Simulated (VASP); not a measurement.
# CaRhO2 (P4/mmm) in VASP: single point with PBE

Aim: the single point of CaRhO2 with PBE.

Everything below comes from runs of VASP 6.6.1. Logs are shortened: lines on timing, memory, paths and dates and some standing lists are left out, and cuts for length are marked.

**1. The cell of the first run**

The structure is tetragonal, space group P4/mmm (No. 123). The conventional cell has a = 3.995 Å, b = 3.995 Å, c = 3.160 Å, α = 90.00°, β = 90.00°, γ = 90.00°. Ca (site symmetry 4/mmm) has 8 O at 2.55 Å and 2 Ca at 3.16 Å and 8 Rh at 3.24 Å within 3.4 Å. Within 2.6 Å of Rh (site symmetry 4/mmm) lie 4 O at 2.00 Å. O (site symmetry mmm) has 2 Rh at 2.00 Å and 4 Ca at 2.55 Å within 2.6 Å.

**2. Single point, PBE**

Input file INCAR:

```
PREC = Accurate ; ENCUT = 520
EDIFF = 1E-7 ; ISMEAR = 0
SIGMA = 0.08 ; LREAL = False
LASPH = True ; NELM = 80
ALGO = Normal ; ISIF = 2
LWAVE = False ; LCHARG = True
GGA = PE ; LELF = True
LVHAR = True ; NBANDS = 26
```

Input file KPOINTS:

```
regular mesh
0
Gamma
  6 6 8
```

Input file POSCAR:

```
CaRhO2
1.0
   -3.9947634300      0.0000000000      0.0000000000
    0.0000000000     -3.9947634300      0.0000000000
    0.0000000000      0.0000000000      3.1596138100
Ca Rh O
1 1 2
Direct
    0.5000000000      0.5000000000      0.5000000000
    0.0000000000      0.0000000000      0.0000000000
    0.5000000000      0.0000000000      0.0000000000
    0.0000000000      0.5000000000      0.0000000000
```

Potentials or basis: VASP PAW PBE potentials, release 64 (Ca_sv, Rh_pv, O).

Command:

```sh
$ cat potpaw_PBE.64/Ca_sv/POTCAR potpaw_PBE.64/Rh_pv/POTCAR potpaw_PBE.64/O/POTCAR > POTCAR
$ mpirun -np 1 vasp_std > vasp.out
```

OUTCAR:

```text
PREC = Accurate
   ENCUT = 520
   EDIFF = 1E-7
   ISMEAR = 0
   LREAL = False
   LASPH = True
   NELM = 80
   ISIF = 2
   GGA = PE

 ion  position               nearest neighbor table
   1  0.500  0.500  0.500-   3 2.55   4 2.55   3 2.55   4 2.55   3 2.55   3 2.55   4 2.55   4 2.55
                             2 3.24   2 3.24   2 3.24   2 3.24   2 3.24   2 3.24   2 3.24   2 3.24
   2  0.000  0.000  0.000-   3 2.00   4 2.00   4 2.00   3 2.00   1 3.24   1 3.24   1 3.24   1 3.24
                             1 3.24   1 3.24   1 3.24   1 3.24
   3  0.500  0.000  0.000-   2 2.00   2 2.00   1 2.55   1 2.55   1 2.55   1 2.55
   4  0.000  0.500  0.000-   2 2.00   2 2.00   1 2.55   1 2.55   1 2.55   1 2.55

  LATTYP: Found a simple tetragonal cell.
 ALAT       =     3.9947634300
 C/A-ratio  =     0.7909389042

  Lattice vectors:

 A1 = (  -3.9947634300,   0.0000000000,   0.0000000000)
 A2 = (   0.0000000000,  -3.9947634300,   0.0000000000)
 A3 = (   0.0000000000,   0.0000000000,   3.1596138100)

Analysis of symmetry for initial positions (statically):
=====================================================================
 Subroutine PRICEL returns:
 Original cell was already a primitive cell.

 Routine SETGRP: Setting up the symmetry group for a
 simple tetragonal supercell.

 Subroutine GETGRP returns: Found 16 space group operations
 (whereof 16 operations were pure point group operations)
 out of a pool of 16 trial point group operations.

The static configuration has the point symmetry D_4h.

Analysis of symmetry for dynamics (positions and initial velocities):
=====================================================================
 Subroutine PRICEL returns:
 Original cell was already a primitive cell.

 Routine SETGRP: Setting up the symmetry group for a
 simple tetragonal supercell.

 Subroutine GETGRP returns: Found 16 space group operations
 (whereof 16 operations were pure point group operations)
 out of a pool of 16 trial point group operations.

The dynamic configuration has the point symmetry D_4h.

 Subroutine INISYM returns: Found 16 space group operations
 (whereof 16 operations are pure point group operations),
 and found     1 'primitive' translations

----------------------------------------------------------------------------------------

                                     Primitive cell

  volume of cell :      50.4215

  direct lattice vectors                    reciprocal lattice vectors
    -3.994763430  0.000000000  0.000000000    -0.250327715  0.000000000  0.000000000
     0.000000000 -3.994763430  0.000000000     0.000000000 -0.250327715  0.000000000
     0.000000000  0.000000000  3.159613810     0.000000000  0.000000000  0.316494376

  length of vectors
     3.994763430  3.994763430  3.159613810     0.250327715  0.250327715  0.316494376

  position of ions in fractional coordinates (direct lattice)
     0.500000000  0.500000000  0.500000000
     0.000000000  0.000000000  0.000000000
     0.500000000  0.000000000  0.000000000
     0.000000000  0.500000000  0.000000000

  ion indices of the primitive-cell ions
   primitive index   ion index
                 1           1
                 2           2
                 3           3
                 4           4

----------------------------------------------------------------------------------------

 KPOINTS: regular mesh

Automatic generation of k-mesh.
 Grid dimensions read from file:
 generate k-points for:    6    6    8

 Generating k-lattice:

  Cartesian coordinates                     Fractional coordinates (reciprocal lattice)
    -0.041721286  0.000000000  0.000000000     0.166666667  0.000000000  0.000000000
     0.000000000 -0.041721286  0.000000000     0.000000000  0.166666667  0.000000000
     0.000000000  0.000000000  0.039561797     0.000000000  0.000000000  0.125000000

  Length of vectors
     0.041721286  0.041721286  0.039561797

  Shift w.r.t. Gamma in fractional coordinates (k-lattice)
     0.000000000  0.000000000  0.000000000

 Subroutine IBZKPT returns following result:
 ===========================================

 Found     50 irreducible k-points:

 Following reciprocal coordinates:
            Coordinates               Weight
  0.000000  0.000000  0.000000      1.000000
  0.166667  0.000000  0.000000      4.000000
  0.333333  0.000000  0.000000      4.000000
  0.500000  0.000000  0.000000      2.000000
  0.166667  0.166667  0.000000      4.000000
  0.333333  0.166667  0.000000      8.000000
[... 16 lines left out ...]
  0.333333  0.000000  0.250000      8.000000
  0.500000  0.000000  0.250000      4.000000
 [... further k-points ...]
   k-points           NKPTS =     50   k-points in BZ     NKDIM =     50   number of bands    NBANDS=     26
   number of dos      NEDOS =    301   number of ions     NIONS =      4
   total plane-waves  NPLWV =  21600
   dimension x,y,z NGX =    30 NGY =   30 NGZ =   24
   dimension x,y,z NGXF=    60 NGYF=   60 NGZF=   48
   ions per type =               1   1   2
   NGX,Y,Z   is equivalent  to a cutoff of  12.48, 12.48, 12.63 a.u.
   NGXF,Y,Z  is equivalent  to a cutoff of  24.97, 24.97, 25.26 a.u.
 SYSTEM =  unknown system
   PREC   = accura    normal or accurate (medium, high low for compatibility)
   ISTART =      0    job   : 0-new  1-cont  2-samecut
   ICHARG =      2    charge: 1-file 2-atom 10-const
   ISPIN  =      1    spin polarized calculation?
   LNONCOLLINEAR =      F non collinear calculations
   LSORBIT =      F    spin-orbit coupling
   LASPH  =      T    aspherical Exc in radial PAW
   ENCUT  =  520.0 eV  38.22 Ry    6.18 a.u.   7.43  7.43  5.87*2*pi/ulx,y,z
   NELM   =     80;   NELMIN=  2; NELMDL= -5     # of ELM steps
   EDIFF  = 0.1E-06   stopping-criterion for ELM
   LREAL  =      F    real-space projection
   EDIFFG = 0.1E-05   stopping-criterion for IOM
   NSW    =      0    number of steps for IOM
   IBRION =     -1    ionic relax: 0-MD 1-quasi-New 2-CG
   NFREE  =      0    steps in history (QN), initial steepest desc. (CG)
   ISIF   =      2    stress and relaxation
   ISYM   =      2    0-nonsym 1-usesym 2-fastsym
   POTIM  = 0.5000    time-step for ionic-motion
   TEBEG  =    0.0;   TEEND  =   0.0 temperature during run
   PSTRESS=    0.0 pullay stress
   NELECT =      37.0000    total number of electrons
   NUPDOWN=      -1.0000    fix difference up-down
   EMIN   =  10.00;   EMAX   =-10.00  energy-range for DOS
   EFERMI =   0.00;   METHOD = LEGACY
   ISMEAR =     0;   SIGMA  =   0.08  broadening in eV -4-tet -1-fermi 0-gaus
   EFERMI_NEDOS =   21; number of points for ismear=-14 and -15
   IALGO  =     38    algorithm
   IMIX   =      4    mixing-type and parameters
     AMIX     =   0.40;   BMIX     =  1.00
     AMIX_MAG =   1.60;   BMIX_MAG =  1.00
  volume/ion in A,a.u.               =      12.61        85.07
  Fermi-wavevector in a.u.,A,eV,Ry     =   1.476624  2.790415 29.666408  2.180419
  Thomas-Fermi vector in A             =   2.591128
   LORBIT       =      0    0 simple, 1 ext, 2 COOP (PROOUT), +10 PAW based schemes
   GGA     = PE    functional components
   LHFCALC =     F    Hartree Fock is set to
   AEXX    =    0.0000 exact exchange contribution
   IVDW    =     0    specifies the selected vdW correction
   LEPSILON=     F    determine dielectric tensor
   LRPA    =     F    only Hartree local field effects (RPA)
 non-spin polarized calculation
 Gauss-broadening in eV      SIGMA  =   0.08
  energy-cutoff  :      520.00
  volume of cell :       50.42
 maximum number of plane-waves:      1392
 NGX is ok and might be reduce to    30
   NGX = 15   NGY = 15   NGZ = 11

 number of electron      36.9999976 magnetization

 Free energy of the ion-electron system (eV)
  ---------------------------------------------------
  ext. energy  EPLUGINS =         0.00000000
  ---------------------------------------------------
  free energy    TOTEN  =       -25.66474424 eV

  energy without entropy =      -25.65086515  energy(sigma->0) =      -25.65780470

 E-fermi :   6.2840     XC(G=0): -11.5312

 val. band max:        6.2770145376   @ k =   0.3333   0.3333   0.5000
 cond. band min:       6.2863163751   @ k =   0.5000   0.3333   0.3750
 fundamental gap:      0.0093018375
 Fermi energy:         6.2840146724

 k-point     1 :       0.0000    0.0000    0.0000
  band No.  band energies     occupation
      1     -40.5473      2.00000
      2     -40.5473      2.00000
      3     -39.8416      2.00000
      4     -33.8529      2.00000
      5     -14.8538      2.00000
      6     -14.8538      2.00000
[... 18 lines left out ...]
     25      12.2690      0.00000
     26      12.2690      0.00000

 k-point     2 :       0.1667    0.0000    0.0000
  band No.  band energies     occupation
      1     -40.5500      2.00000
      2     -40.5471      2.00000
      3     -39.8414      2.00000
      4     -33.8510      2.00000
      5     -14.9777      2.00000
      6     -14.8530      2.00000
[... 18 lines left out ...]
     25      12.2293      0.00000
     26      12.4827      0.00000

 k-point     3 :       0.3333    0.0000    0.0000
  band No.  band energies     occupation
      1     -40.5553      2.00000
      2     -40.5468      2.00000
      3     -39.8412      2.00000
      4     -33.8474      2.00000
      5     -15.1858      2.00000
      6     -14.8514      2.00000
[... 18 lines left out ...]
     25      12.1499      0.00000
     26      12.9089      0.00000

 k-point     4 :       0.5000    0.0000    0.0000
  band No.  band energies     occupation
      1     -40.5580      2.00000
      2     -40.5467      2.00000
      3     -39.8411      2.00000
      4     -33.8456      2.00000
      5     -15.2764      2.00000
      6     -14.8507      2.00000
[... 18 lines left out ...]
     25      13.1203      0.00000
     26      13.1764      0.00000

 k-point     5 :       0.1667    0.1667    0.0000
  band No.  band energies     occupation
      1     -40.5499      2.00000
      2     -40.5497      2.00000
      3     -39.8413      2.00000
      4     -33.8494      2.00000
      5     -14.9839      2.00000
      6     -14.9535      2.00000
[... 18 lines left out ...]
     25      12.4165      0.00000
     26      12.4956      0.00000

 k-point     6 :       0.3333    0.1667    0.0000
  band No.  band energies     occupation
      1     -40.5551      2.00000
      2     -40.5495      2.00000
      3     -39.8411      2.00000
      4     -33.8461      2.00000
      5     -15.1674      2.00000
      6     -14.9516      2.00000
[... 427 lines left out ...]
 k-point    21 :       0.0000    0.0000    0.2500
  band No.  band energies     occupation
      1     -40.5445      2.00000
      2     -40.5445      2.00000
      3     -39.8743      2.00000
      4     -33.8177      2.00000
      5     -15.2287      2.00000
      6     -14.8070      2.00000
[... 18 lines left out ...]
     25      12.6718      0.00000
     26      12.6718      0.00000

 k-point    22 :       0.1667    0.0000    0.2500
  band No.  band energies     occupation
      1     -40.5471      2.00000
      2     -40.5444      2.00000
      3     -39.8741      2.00000
      4     -33.8163      2.00000
      5     -15.2035      2.00000
      6     -14.8632      2.00000
[... 18 lines left out ...]
     25      12.6383      0.00000
     26      12.8081      0.00000

 k-point    23 :       0.3333    0.0000    0.2500
  band No.  band energies     occupation
      1     -40.5524      2.00000
      2     -40.5441      2.00000
      3     -39.8738      2.00000
      4     -33.8136      2.00000
      5     -15.1452      2.00000
      6     -14.9785      2.00000
[... 18 lines left out ...]
     25      12.5663      0.00000
     26      12.6862      0.00000

 k-point    24 :       0.5000    0.0000    0.2500
  band No.  band energies     occupation
      1     -40.5550      2.00000
      2     -40.5440      2.00000
      3     -39.8736      2.00000
      4     -33.8122      2.00000
      5     -15.0785      2.00000
      6     -15.0715      2.00000
[... 18 lines left out ...]
     25      12.5286      0.00000
     26      12.6261      0.00000

 [... further k-points ...]
[... 5 lines left out ...]
  --------------------------------------------------------------------------------------
  -------------------------------------------------------------------------------------
  Total        0.0433414      0.0433414      0.3400763      0.0000000     -0.0000000      0.0000000
  in kB        1.3772020      1.3772020     10.8061462      0.0000000     -0.0000000      0.0000000
  external PRESSURE =       4.5201834 kB  Pullay stress =       0.0000000 kB

 VOLUME and BASIS-vectors are now :
 -----------------------------------------------------------------------------
  energy-cutoff  :      520.00
  volume of cell :       50.42
      direct lattice vectors                 reciprocal lattice vectors
    -3.994763430  0.000000000  0.000000000    -0.250327715  0.000000000  0.000000000
     0.000000000 -3.994763430  0.000000000     0.000000000 -0.250327715  0.000000000
     0.000000000  0.000000000  3.159613810     0.000000000  0.000000000  0.316494376

 POSITION                                       TOTAL-FORCE (eV/Angst)
 -----------------------------------------------------------------------------------
     -1.99738     -1.99738      1.57981         0.000000      0.000000      0.000000
      0.00000      0.00000      0.00000         0.000000      0.000000      0.000000
     -1.99738      0.00000      0.00000         0.000000      0.000000      0.000000
      0.00000     -1.99738      0.00000         0.000000      0.000000      0.000000
 -----------------------------------------------------------------------------------
    total drift:                               -0.000000      0.000000      0.000000

  FREE ENERGIE OF THE ION-ELECTRON SYSTEM (eV)
  ---------------------------------------------------
  free  energy   TOTEN  =       -25.6647442417 eV

  energy  without entropy=      -25.6508651488  energy(sigma->0) =      -25.65780470
```

Run time: 49 s. Hardware: 1 thread of Intel Xeon Platinum 8375C at 2.90GHz (Ice Lake), shared host; peak memory 0.2 GiB.

What came out:

```yaml
Free_energy: -25.6647 eV
Pressure: 0.5 GPa
```

Caveat: an odd number of electrons without spin polarisation forces a metal; a magnetic or distorted state may lie lower.
